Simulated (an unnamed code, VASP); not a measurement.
One calculation of CuPt2, two programs

```
Cu Pt
1.0
     0.00000    2.76520    2.76520
     2.76520    0.00000    2.76520
     2.76520    2.76520    0.00000
Cu Pt
1 2
Direct
  0.00000 0.00000 0.00000
  0.25000 0.25000 0.25000
  0.75000 0.75000 0.75000
```

Alike in both runs: task relaxation of cell and atoms; functional PBE; k mesh 6 × 6 × 6; occupations gaussian, width 0.1 eV; no spin polarisation.

```csv
,VASP,unnamed code
version,VASP 6.6.1,unnamed code
potentials or method,"VASP PAW PBE potentials, release 64 (Cu, Pt)","scalar-relativistic, plane waves, PAW"
plane-wave cutoff (eV),600,420
valence electrons in the cell,31,55
```

|  | VASP | unnamed code | unnamed code less VASP |
| --- | --- | --- | --- |
| gap on the k mesh at the Fermi level, each at its own relaxed structure (eV) | none | none | - |
| relaxed volume (Å³/atom) | 16.27 | 16.26 | -0.012 |
| relaxed cell length with the largest relative difference (Å) | 4.102 | 4.101 | -0.0010 |
| energy change over the relaxation (meV/atom) | -205 | -206 | -0.5 |

A gap of «none» marks a metal or a gap that the smearing closes. The two sets of potentials don't hold the same shells in valence.

Caveats: the volume moved by over 15 % (VASP). Spin-orbit coupling is left out, which matters for the levels of Pt.

How long it took:

|  | VASP | unnamed code |
| --- | --- | --- |
| wall time | not given | 5.1 s |
| run on | 1 core | 1 thread |
| processor | AMD EPYC 7R13 (Zen 3) | Arm Neoverse V2 |
| launch command | `mpirun -np 1 vasp_std > vasp.out` | `dft run input.yaml --threads 1 --pin off --max-ram 2560MiB --backend cpu --events-out ev --progress --plain --runs-dir out` |

Each run was timed once on a host shared with other jobs, which can slow it. The unnamed code's time covers its whole relaxation, of 3 steps. The unnamed code was a development build. These times show the scale of the cost.
